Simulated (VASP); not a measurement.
All values below come from PBE GGA with D3 dispersion (Becke-Johnson damping), VASP's PBE PAW potentials (set 64) (plane waves; VASP).

Input for VASP

### KPOINTS
```
k-points along high-symmetry lines
15
Line-mode
Reciprocal
  0.000000   0.000000   0.000000 ! GAMMA
  0.500000   0.000000   0.500000 ! X

  0.500000   0.000000   0.500000 ! X
  0.625000   0.250000   0.625000 ! U

  0.375000   0.375000   0.750000 ! K
  0.000000   0.000000   0.000000 ! GAMMA

  0.000000   0.000000   0.000000 ! GAMMA
  0.500000   0.500000   0.500000 ! L

  0.500000   0.500000   0.500000 ! L
  0.500000   0.250000   0.750000 ! W

  0.500000   0.250000   0.750000 ! W
  0.500000   0.000000   0.500000 ! X
```

**POSCAR**
```
Pt
1
    0.0000000000     1.9623776456     1.9623776456
    1.9623776456    -0.0000000000     1.9623776456
    1.9623776456     1.9623776456    -0.0000000000
Pt
1
Direct
  0.0000000000   0.0000000000   0.0000000000
```

### INCAR
```
SYSTEM = Pt
PREC = Accurate
ENCUT = 520
EDIFF = 1E-7
NELM = 100
ALGO = Normal
LREAL = .FALSE.
LASPH = .TRUE.
ISMEAR = 0
SIGMA = 0.05
GGA = PE
IVDW = 12
LMAXMIX = 6
LWAVE = .FALSE.
LCHARG = .FALSE.
LORBIT = 11
ICHARG = 11
```

POTCAR, in this order: Pt (PBE.64 set). Program: vasp_std. Read from the step before: CHGCAR.

The run wrote:

### OUTCAR
```
 ion  position               nearest neighbor table
   1  0.000  0.000  0.000-
  LATTYP: Found a face centered cubic cell.
 ALAT       =     3.9247552912
 Subroutine PRICEL returns:
 Original cell was already a primitive cell.
 Subroutine GETGRP returns: Found 48 space group operations
The static configuration has the point symmetry O_h .
The dynamic configuration has the point symmetry O_h .
 Subroutine INISYM returns: Found 48 space group operations
   k-points           NKPTS =     90   k-points in BZ     NKDIM =     90   number of bands    NBANDS=      9
   number of dos      NEDOS =    301   number of ions     NIONS =      1
   total plane-waves  NPLWV =  13824
   dimension x,y,z NGX =    24 NGY =   24 NGZ =   24
   dimension x,y,z NGXF=    48 NGYF=   48 NGZF=   48
   ions per type =               1
   PREC   = accura    normal or accurate (medium, high low for compatibility)
   ISTART =      0    job   : 0-new  1-cont  2-samecut
   ICHARG =     11    charge: 1-file 2-atom 10-const
   ISPIN  =      1    spin polarized calculation?
   LNONCOLLINEAR =      F non collinear calculations
   LSORBIT =      F    spin-orbit coupling
   INIWAV =      1    electr: 0-lowe 1-rand  2-diag
   ENCUT  =  520.0 eV  38.22 Ry    6.18 a.u.   5.16  5.16  5.16*2*pi/ulx,y,z
   NELM   =    100;   NELMIN=  2; NELMDL= -5     # of ELM steps
...
```

### OSZICAR
```
       N       E                     dE             d eps       ncg     rms          rms(c)
DAV:   1     0.392052690299E+02    0.39205E+02   -0.56002E+03  1660   0.103E+03
DAV:   2    -0.549070558998E+01   -0.44696E+02   -0.42996E+02  1812   0.190E+02
DAV:   3    -0.592693296200E+01   -0.43623E+00   -0.43393E+00  1825   0.185E+01
DAV:   4    -0.592879047601E+01   -0.18575E-02   -0.18575E-02  1910   0.129E+00
DAV:   5    -0.592880312584E+01   -0.12650E-04   -0.12650E-04  1812   0.940E-02
DAV:   6    -0.592880326384E+01   -0.13801E-06   -0.13829E-06  1930   0.890E-03
DAV:   7    -0.592880326615E+01   -0.23099E-08   -0.16241E-08  1805   0.884E-04
   1 F= -.67062932E+01 E0= -.67058504E+01  d E =-.885589E-03
```

### OUTCAR
```
 val. band max:       11.4317673387   @ k =   0.5804   0.1607   0.5804

 cond. band min:      11.4900705213   @ k =   0.5714   0.1429   0.5714



 k-point     1 :       0.0000    0.0000    0.0000
  band No.  band energies     occupation
      1       1.0311      2.00000
      2       7.4492      2.00000
      3       7.4492      2.00000
      4       7.4492      2.00000
      5       9.5981      2.00000
      6       9.5981      2.00000
      7      25.8677      0.00000
      8      30.8240      0.00000
      9      30.8240      0.00000

 k-point     2 :       0.0357    0.0000    0.0357
  band No.  band energies     occupation
      1       1.0999      2.00000
      2       7.4031      2.00000
      3       7.4845      2.00000
      4       7.4845      2.00000
      5       9.5471      2.00000
      6       9.6163      2.00000
      7      25.9765      0.00000
      8      30.5983      0.00000
      9      30.8406      0.00000

 k-point     3 :       0.0714    0.0000    0.0714
  band No.  band energies     occupation
      1       1.3042      2.00000
      2       7.2698      2.00000
      3       7.5904      2.00000
      4       7.5904      2.00000
      5       9.3993      2.00000
      6       9.6702      2.00000
      7      26.2966      0.00000
      8      30.1021      0.00000
      9      30.8719      0.00000

 k-point     4 :       0.1071    0.0000    0.1071
  band No.  band energies     occupation
      1       1.6373      2.00000
      2       7.0619      2.00000
      3       7.7655      2.00000
      4       7.7655      2.00000
      5       9.1700      2.00000
      6       9.7579      2.00000
      7      26.8102      0.00000
      8      29.5893      0.00000
      9      30.8559      0.00000

 k-point     5 :       0.1429    0.0000    0.1429
  band No.  band energies     occupation
      1       2.0861      2.00000
      2       6.7978      2.00000
      3       8.0078      2.00000
      4       8.0078      2.00000
...
```

The density is held fixed in this step, so its total energy and stress have no physical meaning. Unless said otherwise, spin-orbit coupling is left out, though it shifts the bands of the heavy elements here.

The crystal is Pt in the fcc structure, a metal without a gap. The "val. band max" and "cond. band min" in the log are only the sampled levels nearest the Fermi level on either side, so their difference is no band gap. It was relaxed first.
